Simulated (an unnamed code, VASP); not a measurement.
## MoSe2 (2H MoSe2 monolayer) in two plane-wave programs

One calculation is typed for both programs; each brings its own data sets. How far apart do they land? Of the first pair: The structure shown is the end of the unnamed-code relaxation below.

Method: plane waves, with VASP 6.6.1 beside it; PBE, in the unnamed code.

## (1) Set-up

The cell holds 3 atoms: 1 Mo and 2 Se. Its edges and angles: a = 3.319 Å, b = 3.319 Å, c = 16.550 Å, α = 90.0°, β = 90.0°, γ = 120.0°. As first built, before any earlier steps moved the atoms or strained the cell (in the runner's words): own sheet built from covalent radii; start for a relaxation. Vacuum lies along c.

Coordinates:

```cif
data_structure
_symmetry_space_group_name_H-M 'P 1'
_symmetry_Int_Tables_number 1
_cell_length_a 3.3194
_cell_length_b 3.3194
_cell_length_c 16.5500
_cell_angle_alpha 90.000
_cell_angle_beta 90.000
_cell_angle_gamma 120.000
_cell_volume 157.92
loop_
_atom_site_label
_atom_site_type_symbol
_atom_site_fract_x
_atom_site_fract_y
_atom_site_fract_z
_atom_site_occupancy
Mo1 Mo 0.00000 0.00000 0.50000 1
Se2 Se 0.33333 0.66667 0.60082 1
Se3 Se 0.33333 0.66667 0.39918 1
```

## (2) the unnamed code: relaxation, PBE

The unnamed code runs on its PAW soft_1 files.

This run makes the geometry at which the two programs are then compared.

The input, input.yaml:

```yaml
crystal:
  lattice:
    - [3.3193762699, 0.0, 0.0]
    - [-1.6596881349, 2.8746641744, 0.0]
    - [0.0, 0.0, 16.55]
  atoms:
    - { symbol: Mo, position: [0.0, 0.0, 0.5] }
    - { symbol: Se, position: [0.3333333333, 0.6666666667, 0.6008222142] }
    - { symbol: Se, position: [0.3333333333, 0.6666666667, 0.3991777858] }
kpoints:
  mp_grid: { grid: [8, 8, 1] }
scf:
  occupations: { method: fermi_dirac, width: 0.05 }
  max_iter: 100
  lower_state_search: "off"
hamiltonian:
  xc: pbe
  pseudopotentials: { kind: paw, paw: { folder: soft_1 } }
relax:
  adjacent_minimum: "off"
  f_tol: 0.01
  max_steps: 60
  cell: { fix: [c, alpha, beta] }
```

Command:

```sh
$ dft run input.yaml --threads 4 --pin off --max-ram 10240MiB --backend cpu --events-out ev --progress --plain --runs-dir out
```

Numbers of over 12 decimals in the logs are rounded to 6 here.

Log:

```text
Engine: dft, aarch64-unknown-linux-gnu
Pseudopotentials: kind: paw
Pseudopotential: Mo, paw, valence charge 14, recommended cutoff 420 eV (normal), soft_1/Mo.paw
Pseudopotential: Se, paw, valence charge 16, recommended cutoff 420 eV (normal), soft_1/Se.paw
Functional definition: PBE
  parameter kappa = 0.804
  parameter beta = 0.066725
  exchange = pbe_x(kappa = kappa, mu = beta*pi^2/3)
  correlation = pbe_c(beta = beta)
Crystal: 3 atoms, lattice volume = 157.922 Å³
Basis set: ecut = 420 eV, 3163 PW (Γ), exchange–correlation on 48×48×240 points (8 copies of the dense FFT grid, shifted against one another)
Bands: 28, of which v1, the nominal top of the filled ones, is band 23 counted from 1 (22 counted from 0)
Symmetry: 12 space group operations
Space group: P-6m2 (ITA 187), of the structure as read, at distance tolerance 5.4e-5 Å
k-points: 10 of 64 (time reversal used)
Non-local potential: Mo, projectors of the file, l = 0: 3, l = 1: 2, l = 2: 2, l = 3: 1
Non-local potential: Se, projectors of the file, l = 0: 2, l = 1: 2, l = 2: 3, l = 3: 1
PAW form: soft (Blöchl's): semilocal exchange-correlation on the pseudo side does not see the compensation charge
PAW one-centre angular grid: Mo, 590 points (default); XC on 64 Gauss nodes
PAW one-centre angular grid: Se, 590 points (default); XC on 64 Gauss nodes
Initial density: superposition of atomic densities (neutral atoms: chi_scale 0, normalization atom)
Initial wavefunctions: pseudopotential atomic-orbital guess
Functional: x = pbe(κ = 0.804, μ = 0.219515), c = pbe(β = 0.066725)
SCF iter   1: F=—  HF=-15897.316014 eV  |F-HF|=—  |Δ(HF+E_count)|=         —  Δρ=4.41e-2  dr2=4.67e0  ethr=3.10e-3  ⟨swp⟩=8.2  Hψ=1307  notcnv=0
preconditioner: auto → Resta (q_TF=auto, 2.221 Å⁻¹)  ε∞=3.0  [insulator: Δε(μ)=1.845 eV  Ē_g=8.914 eV  σ=0.050 eV  W_gap=1.00  n_scr=28 (ndim 8)  ℏωp=12.5 eV  f_vac=0.590  D(μ)=0.00/eV (n_scr^D=0)  ε∞_Penn≈3.0  vacuum switching on, ρ_ref=5.8e-3 e/Å³]
SCF iter   2: F=—  HF=-15896.792021 eV  |F-HF|=—  |Δ(HF+E_count)|=   5.24e-1  Δρ=2.70e-2  dr2=4.07e0  ethr=3.10e-3  ⟨swp⟩=3.7  Hψ=706  notcnv=0  defer=2
SCF iter   3: F=—  HF=-15896.342334 eV  |F-HF|=—  |Δ(HF+E_count)|=   4.50e-1  Δρ=1.26e-2  dr2=2.61e-1  ethr=3.10e-3  ⟨swp⟩=2.8  Hψ=449  notcnv=0  defer=4
SCF iter   4: F=—  HF=-15896.282767 eV  |F-HF|=—  |Δ(HF+E_count)|=   5.96e-2  Δρ=2.75e-3  dr2=1.76e-2  ethr=5.67e-4  ⟨swp⟩=2.2  Hψ=436  notcnv=0  defer=3
SCF iter   5: F=—  HF=-15896.281778 eV  |F-HF|=—  |Δ(HF+E_count)|=   9.89e-4  Δρ=8.68e-4  dr2=1.77e-3  ethr=3.83e-5  ⟨swp⟩=2.0  Hψ=395  notcnv=0  defer=3
SCF iter   6: F=—  HF=-15896.281624 eV  |F-HF|=—  |Δ(HF+E_count)|=   1.54e-4  Δρ=1.46e-4  dr2=5.83e-5  ethr=3.84e-6  ⟨swp⟩=2.2  Hψ=420  notcnv=0  defer=3
SCF iter   7: F=—  HF=-15896.281592 eV  |F-HF|=—  |Δ(HF+E_count)|=   3.17e-5  Δρ=1.50e-4  dr2=6.47e-5  ethr=1.27e-7  ⟨swp⟩=2.1  Hψ=500  notcnv=0  defer=3
SCF iter   8: F=—  HF=-15896.281582 eV  |F-HF|=—  |Δ(HF+E_count)|=   9.95e-6  Δρ=3.37e-5  dr2=2.75e-6  ethr=1.27e-7  ⟨swp⟩=2.2  Hψ=325  notcnv=0  defer=3
SCF iter   9: F=-15896.281582 eV  HF=-15896.281582 eV  |F-HF|=6.89e-8  |Δ(HF+E_count)|=   1.92e-7  Δρ=5.93e-6  dr2=8.94e-8  ethr=2.17e-10  ⟨swp⟩=4.3  Hψ=1273  notcnv=0
SCF 1 converged in 9 iterations: F = -15896.281582 eV  dr2 = 8.94e-8
  greatest PAW one-centre occupation: 1.000 electrons in one spin orbital (limit 2), on the Se atom at site 2 (counted from 0), in its partial waves of l = 2
relax step   1: F+E_penalty+E_count = -15896.28158202 eV  Δ(F+E_penalty+E_count) = +0.000e0 eV  max|allowed force component| = 5.356e-3 eV/Å  Δτ_max = 0.0000 Å  P = +0.017 GPa  Ω = 157.922 Å³  fix = [c, alpha, beta]  reactions: c +0.018 GPa  (9 SCF iters, dr2 threshold 1.00e-7 eV, accepted)
Initial density: handed on by an earlier stage of this run
Initial wavefunctions: pseudopotential atomic-orbital guess (no wavefunctions were taken with the density)
iter 1 solved again at ethr=1.12e-7 eV; its pass at ethr=3.10e-3 eV (dr2=5.13e-5 eV) is discarded
SCF iter   1: F=—  HF=-15896.281628 eV  |F-HF|=—  |Δ(HF+E_count)|=         —  Δρ=5.71e-6  dr2=8.96e-8  ethr=1.12e-7  ⟨swp⟩=4.6  Hψ=2148  notcnv=0
preconditioner: auto → Resta (q_TF=auto, 2.221 Å⁻¹)  ε∞=3.3  [insulator: Δε(μ)=1.694 eV  Ē_g=8.277 eV  σ=0.050 eV  W_gap=1.00  n_scr=28 (ndim 8)  ℏωp=12.5 eV  f_vac=0.601  D(μ)=0.00/eV (n_scr^D=0)  ε∞_Penn≈3.3  vacuum switching on, ρ_ref=5.0e-3 e/Å³]
SCF iter   2: F=—  HF=-15896.281582 eV  |F-HF|=—  |Δ(HF+E_count)|=   4.60e-5  Δρ=4.24e-6  dr2=1.07e-7  ethr=1.95e-10  ⟨swp⟩=3.0  Hψ=596  notcnv=0
SCF iter   3: F=—  HF=-15896.281582 eV  |F-HF|=—  |Δ(HF+E_count)|=   1.12e-8  Δρ=1.31e-6  dr2=4.10e-9  ethr=1.95e-10  ⟨swp⟩=2.0  Hψ=309  notcnv=0
SCF iter   4: F=—  HF=-15896.281582 eV  |F-HF|=—  |Δ(HF+E_count)|=   4.39e-9  Δρ=4.57e-7  dr2=6.19e-10  ethr=8.92e-12  ⟨swp⟩=2.9  Hψ=569  notcnv=0
SCF iter   5: F=—  HF=-15896.281582 eV  |F-HF|=—  |Δ(HF+E_count)|=  2.16e-10  Δρ=1.61e-7  dr2=7.17e-11  ethr=1.35e-12  ⟨swp⟩=2.0  Hψ=370  notcnv=0
SCF iter   6: F=-15896.281582 eV  HF=-15896.281582 eV  |F-HF|=1.27e-11  |Δ(HF+E_count)|=  1.46e-11  Δρ=3.43e-8  dr2=1.70e-12  ethr=1.00e-12  ⟨swp⟩=7.0  Hψ=1345  notcnv=0
SCF 2 converged in 6 iterations: F = -15896.281582 eV  dr2 = 1.70e-12
relax step   2: F+E_penalty+E_count = -15896.28158209 eV  Δ(F+E_penalty+E_count) = -6.379e-8 eV  max|allowed force component| = 5.266e-3 eV/Å  Δτ_max = 0.0000 Å  P = +0.016 GPa  Ω = 157.922 Å³  fix = [c, alpha, beta]  reactions: c +0.018 GPa  stress off target by 1.58e-2 GPa on what of the cell is left free  SCF on the basis re-selected at this cell (its energy is not comparable with the rows above)  (6 SCF iters)
basis re-selected at this cell: Δ(F+E_penalty+E_count) = -6.379e-8 eV, ΔP = -0.000 GPa vs the last step (what re-selecting the basis moved, of the pressure what is left beyond the Pulay correction that the steps carried, after the strain that the cell walked since its last selection, with what the two solves' SCF thresholds leave and, on support functions, any second-order correction that the steps lacked; it is no m [...]
SCF converged after 6 iterations
Free energy (F): -15896.281582 eV
Harris-Foulkes:  -15896.281582 eV  (|F-HF|=1.27e-11)
Internal energy: -15896.281582 eV  (E = F + TS)
E sigma→0 (E₀):  -15896.281582 eV
Entropy (-TS):   -0.000000 eV (-0.000 meV/atom)
Fermi energy:    1.944848 eV
--- Per-component energies (eV) ---
  E_band       = -1311.122867
  E_kinetic    = 642.977670
  E_local      = -32308.848733  (includes V_loc(G=0)·N_el)
  E_nonlocal   = -559.855867
  E_hartree    = 15925.486969
  E_xc         = -346.524925
  E_vxc        = -400.606183  (∫ρ·V_xc dr)
  E_paw        = -7471.918524  (= ΣΔE_a)
  E_vpaw       = -535.762880  (= ΣTr[D̂ρ^β])
  E_aug_tail   = -0.000687  (compensation charges beyond the density's cutoff)
  E_ewald      = 8222.402516
  E_smearing   = -0.000000  (= −TS)
  E_closure    = 0.000000  (closes the sum)
  Σ components = -15896.281582   (vs F -15896.281582, Δ=0.00e0)
--- Forces (eV/Å), atoms counted from 1 ---
  atom   1  Mo    -0.00000000     0.00000000     0.00000000
  atom   2  Se     0.00000000    -0.00000000     0.00526562
  atom   3  Se     0.00000000    -0.00000000    -0.00526562
  max |Σ_I F_I| component: 9.25e-18 eV/Å
--- Stress (GPa, compression-positive) ---
        0.015825       0.000000       0.000000
        0.000000       0.015825       0.000000
        0.000000       0.000000       0.017741
  P = ⅓ Tr σ = 0.0165 GPa (0.165 kbar)
--- Relaxed structure (1 steps of the walk, 1 accepted, 1 SCFs on fresh bases) ---
  F+E_penalty+E_count = -15896.28158209 eV   max|allowed force component| = 5.266e-3 eV/Å   (the final SCF, on the basis selected at the relaxed cell)
  cell:  # Å, volume = 157.9216 Å³
    - [3.319376, -2.886747149350873e-11, 0.0]
    - [-1.659688, 2.874664, 0.0]
    - [0.0, 0.0, 16.55]
  atoms:
    - { symbol: Mo, position: [0.0, -2.8783559898885975e-17, 0.5] }
    - { symbol: Se, position: [0.333333, 0.666667, 0.600822] }
    - { symbol: Se, position: [0.333333, 0.666667, 0.399178] }
```

Elapsed: 1.8 s, on 4 threads of Arm Neoverse V2, shared host; peak memory 0.42 GiB.

The column dr2 measures how far the density is from self-consistency, as an energy; F and HF (Harris–Foulkes) agree once it is small.

## (3) VASP: single point, PBE, cell relaxed in part, pair 1

The same cell, functional, mesh and smearing now go to VASP, with its own data sets.

Lines of VASP's logs that name or quote its potential files are left out.

The input, INCAR:

```
SYSTEM = MoSe2
PREC = Accurate
ENCUT = 500
EDIFF = 1E-06
NELM = 120
ISMEAR = -1
SIGMA = 0.05
LREAL = .FALSE.
ALGO = Normal
GGA = PE
NBANDS = 19
LASPH = .TRUE.
LORBIT = 11
LWAVE = .FALSE.
LCHARG = .FALSE.
ISIF = 2
GGA_COMPAT = .FALSE.
EFERMI = MIDGAP
```

The input, POSCAR:

```
MoSe2
1.0
    3.3193762699      0.0000000000      0.0000000000
   -1.6596881349      2.8746641744      0.0000000000
    0.0000000000      0.0000000000     16.5500000000
Mo Se
1 2
Direct
    0.0000000000      0.0000000000      0.5000000000
    0.3333333333      0.6666666667      0.6008222142
    0.3333333333      0.6666666667      0.3991777858
```

The input, KPOINTS:

```
Automatic mesh
0
Gamma
8 8 1
0 0 0
```

PAW data sets: Mo_sv and Se (PBE family, release 64).

Command:

```sh
$ mpirun -np 1 vasp_std
```

Log:

```text
[banner, memory and clock lines left out]
running    1 mpi-ranks, on    1 nodes
 distrk:  each k-point on    1 cores,    1 groups
 distr:  one band on    1 cores,    1 groups

 POSCAR found type information on POSCAR MoSe
 POSCAR found :  2 types and       3 ions
 LDA part: xc-table for (Slater+PW92), standard interpolation
 POSCAR, INCAR and KPOINTS ok, starting setup
 FFT: planning ... GRIDC
 FFT: planning ... GRID_SOFT
 FFT: planning ... GRID
 WAVECAR not read
 entering main loop
       N       E                     dE             d eps       ncg     rms          rms(c)
DAV:   1     0.151510628901E+03    0.15151E+03   -0.13646E+04   492   0.108E+03
DAV:   2    -0.107242568307E+02   -0.16223E+03   -0.15891E+03   480   0.237E+02
DAV:   3    -0.208873666654E+02   -0.10163E+02   -0.10066E+02   516   0.527E+01
DAV:   4    -0.210336667204E+02   -0.14630E+00   -0.14560E+00   478   0.633E+00
DAV:   5    -0.210354741742E+02   -0.18075E-02   -0.18071E-02   478   0.721E-01    0.170E+01
DAV:   6    -0.204193806804E+02    0.61609E+00   -0.91411E+00   397   0.174E+01    0.517E+00
DAV:   7    -0.202076789755E+02    0.21170E+00   -0.57218E+00   404   0.126E+01    0.478E+00
DAV:   8    -0.199935224121E+02    0.21416E+00   -0.97933E-01   429   0.571E+00    0.985E-01
DAV:   9    -0.199915545801E+02    0.19678E-02   -0.52489E-02   460   0.135E+00    0.668E-01
DAV:  10    -0.199889168980E+02    0.26377E-02   -0.11788E-02   441   0.703E-01    0.109E-01
DAV:  11    -0.199884300293E+02    0.48687E-03   -0.54161E-04   486   0.146E-01    0.507E-02
DAV:  12    -0.199881211847E+02    0.30884E-03   -0.23648E-04   494   0.684E-02    0.249E-02
DAV:  13    -0.199880656023E+02    0.55582E-04   -0.12734E-04   486   0.485E-02    0.177E-02
DAV:  14    -0.199881463809E+02   -0.80779E-04   -0.49470E-05   445   0.375E-02    0.162E-02
DAV:  15    -0.199881752627E+02   -0.28882E-04   -0.11217E-05   477   0.144E-02    0.775E-03
DAV:  16    -0.199882325722E+02   -0.57309E-04   -0.10786E-05   462   0.104E-02    0.610E-03
DAV:  17    -0.199883146857E+02   -0.82113E-04   -0.55925E-06   389   0.754E-03    0.251E-03
DAV:  18    -0.199883290123E+02   -0.14327E-04   -0.60813E-07   363   0.263E-03    0.187E-03
DAV:  19    -0.199883362225E+02   -0.72102E-05   -0.49323E-07   338   0.281E-03    0.515E-04
DAV:  20    -0.199883369273E+02   -0.70477E-06   -0.21286E-08   275   0.625E-04
   1 F= -.19988337E+02 E0= -.19988337E+02  d E =-.175266E-07
```

OUTCAR, selected parts (step 3):

```text
ion  position               nearest neighbor table
   1  0.000  0.000  0.500-   2 2.54   3 2.54   2 2.54   3 2.54   2 2.54   3 2.54
   2  0.333  0.667  0.601-   1 2.54   1 2.54   1 2.54
   3  0.333  0.667  0.399-   1 2.54   1 2.54   1 2.54

  LATTYP: Found a hexagonal cell.
 ALAT       =     3.3193762699
 C/A-ratio  =     4.9858764582

 Subroutine GETGRP returns: Found 12 space group operations
 (whereof 12 operations were pure point group operations)

The static configuration has the point symmetry D_3h.

 Found     10 irreducible k-points:

   k-points           NKPTS =     10   k-points in BZ     NKDIM =     10   number of bands    NBANDS=     19

   dimension x,y,z NGX =    24 NGY =   24 NGZ =  126
   dimension x,y,z NGXF=    48 NGYF=   48 NGZF=  252

   ENCUT  =  500.0 eV  36.75 Ry    6.06 a.u.   6.05  6.05 30.17*2*pi/ulx,y,z

   NELECT =      26.0000    total number of electrons

 k-points in reciprocal lattice and weights: Automatic mesh
   0.00000000  0.00000000  0.00000000       0.016
   0.12500000  0.00000000  0.00000000       0.094
   0.25000000  0.00000000  0.00000000       0.094
   0.37500000  0.00000000  0.00000000       0.094
   0.50000000  0.00000000  0.00000000       0.047
   0.12500000  0.12500000  0.00000000       0.094
   0.25000000  0.12500000  0.00000000       0.188
   0.37500000  0.12500000  0.00000000       0.188
   0.25000000  0.25000000  0.00000000       0.094
   0.37500000  0.25000000  0.00000000       0.094

 average (electrostatic) potential at core
       1 -82.5605       2 -59.0413       3 -59.0413

 E-fermi :  -0.2252

 k-point     1 :       0.0000    0.0000    0.0000
  band No.  band energies     occupation
    ...
      9      -3.0911      2.00000
     10      -2.7744      2.00000
     11      -2.1146      2.00000
     12      -2.1146      2.00000
     13      -1.2087      2.00000
     14       1.8717      0.00000
     15       1.8717      0.00000
     16       2.1096      0.00000
     17       2.1096      0.00000
     18       3.6344      0.00000
    ...

 k-point     2 :       0.1250    0.0000    0.0000
  band No.  band energies     occupation
    ...
      9      -3.3366      2.00000
     10      -2.8856      2.00000
     11      -2.4347      2.00000
     12      -1.9161      2.00000
     13      -1.2967      2.00000
     14       1.3741      0.00000
     15       1.4232      0.00000
     16       1.8133      0.00000
     17       2.1654      0.00000
     18       4.0381      0.00000
    ...

 k-point     3 :       0.2500    0.0000    0.0000
  band No.  band energies     occupation
    ...
      9      -4.2740      2.00000
     10      -3.0464      2.00000
     11      -2.3674      2.00000
     12      -2.2856      2.00000
     13      -1.7346      2.00000
     14       0.8696      0.00000
     15       1.2725      0.00000
     16       1.5552      0.00000
     17       2.6589      0.00000
     18       4.8034      0.00000
    ...

  Total        0.0994107      0.0994107      0.1340082      0.0000000     -0.0000000      0.0000000
  in kB        1.0085613      1.0085613      1.3595665      0.0000000     -0.0000000      0.0000000
  external PRESSURE =       1.1255630 kB  Pullay stress =       0.0000000 kB

  energy-cutoff  :      500.00
  volume of cell :      157.92
      direct lattice vectors                 reciprocal lattice vectors
     3.319376270  0.000000000  0.000000000     0.301261417  0.173933360  0.000000000
    -1.659688135  2.874664174  0.000000000     0.000000000  0.347866721  0.000000000
     0.000000000  0.000000000 16.550000000     0.000000000  0.000000000  0.060422961

 POSITION                                       TOTAL-FORCE (eV/Angst)
 -----------------------------------------------------------------------------------
      0.00000      0.00000      8.27500         0.000000     -0.000000      0.000000
     -0.00000      1.91644      9.94361        -0.000000      0.000000      0.041830
     -0.00000      1.91644      6.60639        -0.000000      0.000000     -0.041830
 -----------------------------------------------------------------------------------
    total drift:                                0.000000     -0.000000     -0.000000

  FREE ENERGIE OF THE ION-ELECTRON SYSTEM (eV)
  ---------------------------------------------------
  free  energy   TOTEN  =       -19.9883369273 eV

  energy  without entropy=      -19.9883369097  energy(sigma->0) =      -19.98833692

 total charge
# of ion       s       p       d       tot
------------------------------------------
    1        2.269   6.179   3.922  12.371
    2        1.477   2.324   0.060   3.861
    3        1.477   2.324   0.060   3.861
--------------------------------------------------
tot          5.224  10.828   4.042  20.094

[... 3 further parts left out ...]
```

This run has no spin polarisation, so a moment on Mo, if there is one, isn't seen. The gap is read on the k-mesh alone, so it is an upper bound where the band edges lie off the mesh.

## (4) Comparison

Known differences besides the potentials themselves: the data sets hold 46 valence electrons in the unnamed code (on its PAW soft_1 files) and 26 in VASP; the cutoff is 420 eV in the unnamed code and 500 eV in VASP; the unnamed code's pressure holds a Pulay correction, VASP's none. Total energies have different zeros and are not compared.

Compared:

| quantity | unnamed code | VASP | difference |
| --- | --- | --- | --- |
| pressure (GPa) | 0.02 | 0.11 | -0.10 |
| gap on the k mesh (eV) | 1.694 | 1.695 | -0.001 |

The largest component of a force difference here is 37 meV/Å. A gap on the mesh is an upper bound, since the band edges may lie between its points. Where the cell holds vacuum, a pressure given here is an average over it and none of the material.

## (5) the unnamed code: relaxation, PBE

The two programs are compared at the cell with which this relaxation starts, whose forces are those of its first step.

The structure compared here is the start of the unnamed-code relaxation; VASP solves that cell, so the two are compared at the walk's first step.

input.yaml, the sections that differ from step 2:

```yaml
crystal:
  lattice:
    - [3.49076, 0.0, 0.0]
    - [-1.74538, 3.023087, 0.0]
    - [0.0, 0.0, 16.55]
  atoms:
    - { symbol: Mo, position: [0.0, 0.0, 0.5] }
    - { symbol: Se, position: [0.33333333, 0.66666667, 0.60721453] }
    - { symbol: Se, position: [0.33333333, 0.66666667, 0.39278547] }
kpoints:
  mp_grid: { grid: [6, 6, 1] }
relax:
  adjacent_minimum: "off"
  f_tol: 0.05
  max_steps: 40
  cell: { fix: [c, alpha, beta] }
# scf, hamiltonian: as in step 2
```

Command:

```sh
$ dft run input.yaml --threads 4 --pin off --max-ram 10240MiB --backend cpu --events-out ev --progress --plain --runs-dir out
```

Log:

```text
[...]
Crystal: 3 atoms, lattice volume = 174.650 Å³
Basis set: ecut = 420 eV, 3385 PW (Γ), exchange–correlation on 48×48×240 points (8 copies of the dense FFT grid, shifted against one another)
Bands: 28, of which v1, the nominal top of the filled ones, is band 23 counted from 1 (22 counted from 0)
Symmetry: 12 space group operations
[...]
k-points: 7 of 36 (time reversal used)
[...]
P = ⅓ Tr σ = 0.0192 GPa (0.192 kbar)
--- Relaxed structure (5 steps of the walk, 5 accepted, 1 SCFs on fresh bases) ---
[...]
cell:  # Å, volume = 157.9216 Å³
    - [3.319376, -1.9027426675391637e-17, 0]
    - [-1.659688, 2.874664, 0]
    - [0, 0, 16.55]
  atoms:
    - { symbol: Mo, position: [3.7007434429898756e-17, 3.2895496857430804e-17, 0.5] }
    - { symbol: Se, position: [0.333333, 0.666667, 0.600822] }
    - { symbol: Se, position: [0.333333, 0.666667, 0.399178] }
[key lines of the parts left out:]
SCF converged after 7 iterations
Free energy (F): -15896.280621 eV
Fermi energy:    1.934044 eV
```

It took 4.4 s on 4 threads of Arm Neoverse V2, shared host; peak memory 0.42 GiB.

(Part 1 of 2 ends here.)

[Lines on the potential files, build, host, timing and source positions are cut from VASP's logs without a mark.]

[Logs are printed without paths, hosts, clocks, repeated set-up lines and the standing remarks that a program may print on its own settings, such as how far it seeks lower states.]

[Hosts, paths, dates, database ids (printed as entryN), source tags and the programs' standing remarks are cut or masked in the printed files.]

[VASP runs that did not converge can be left out without a line of their own.]
